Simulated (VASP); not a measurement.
Data:

```yaml
crystal:
  lattice:
    - [1.59551, -2.76351, 0.00000]
    - [1.59551, 2.76351, 0.00000]
    - [0.00000, 0.00000, 5.09157]
  atoms:
    - { symbol: Mg, position: [0.33333, 0.66667, 0.25000] }
    - { symbol: Mg, position: [0.66667, 0.33333, 0.75000] }
```

Calculation: PBEsol GGA, VASP's PBE PAW potentials (set 64) (plane waves; VASP). Run with 480 eV cut-off, 18×18×10 Γ-centred mesh, first-order Methfessel-Paxton smearing of 0.10 eV, potentials Mg.

Each row applies one change to this cell, which was relaxed at other settings and keeps the small stress of the first row; at a fixed cut-off the stress holds a Pulay part, so it need not integrate to ΔE exactly. Stress is in GPa, positive when the cell is compressed.

| change | ΔE (meV/atom) | σxx | σyy | σzz | largest shear component, with its sign (GPa) | largest force (eV/Å) |
|---|---|---|---|---|---|---|
| none | 0.0 | -0.14 | -0.14 | 0.42 | 0.00 | 0.000 |
| isotropic strain of +0.5 % | 0.5 | -0.69 | -0.69 | -0.15 | 0.00 | 0.000 |
| isotropic strain of -0.5 % | 0.7 | 0.44 | 0.44 | 1.03 | 0.00 | 0.000 |
| isotropic strain of +1.0 % | 2.1 | -1.20 | -1.20 | -0.69 | 0.00 | 0.000 |
| isotropic strain of -1.0 % | 2.7 | 1.06 | 1.06 | 1.68 | 0.00 | 0.000 |
| isotropic strain of +1.5 % | 4.9 | -1.67 | -1.67 | -1.19 | 0.00 | 0.000 |
| isotropic strain of -1.5 % | (withheld) | (withheld) | (withheld) | (withheld) | (withheld) | (withheld) |
| isotropic strain of +2.0 % | 8.7 | -2.11 | -2.11 | -1.66 | 0.00 | 0.000 |
| isotropic strain of -2.0 % | 10.6 | 2.42 | 2.42 | 3.11 | 0.00 | 0.000 |
| isotropic strain of +2.5 % | 13.4 | -2.53 | -2.53 | -2.09 | 0.00 | 0.000 |
| isotropic strain of -2.5 % | 16.7 | 3.17 | 3.17 | 3.90 | 0.00 | 0.000 |
| isotropic strain of +3.0 % | 19.2 | -2.91 | -2.91 | -2.50 | 0.00 | 0.000 |
| isotropic strain of -3.0 % | (withheld) | (withheld) | (withheld) | (withheld) | (withheld) | (withheld) |

**Question.** Some entries are withheld; supply them.

**Answer.** 
- isotropic strain of -3.0 %, ΔE (meV/atom): 24.3
- isotropic strain of -3.0 %, σxx: 3.97
- isotropic strain of -3.0 %, σyy: 3.97
- isotropic strain of -3.0 %, σzz: 4.74
- isotropic strain of -3.0 %, largest shear component, with its sign (GPa): 0.00
- isotropic strain of -3.0 %, largest force (eV/Å): 0.000
- isotropic strain of -1.5 %, ΔE (meV/atom): 5.9
- isotropic strain of -1.5 %, σxx: 1.72
- isotropic strain of -1.5 %, σyy: 1.72
- isotropic strain of -1.5 %, σzz: 2.37
- isotropic strain of -1.5 %, largest shear component, with its sign (GPa): 0.00
- isotropic strain of -1.5 %, largest force (eV/Å): 0.000

Failed runs are left out, and for metals the shear rows, which the mesh's noise covers.

The compound is Mg in the hcp structure.
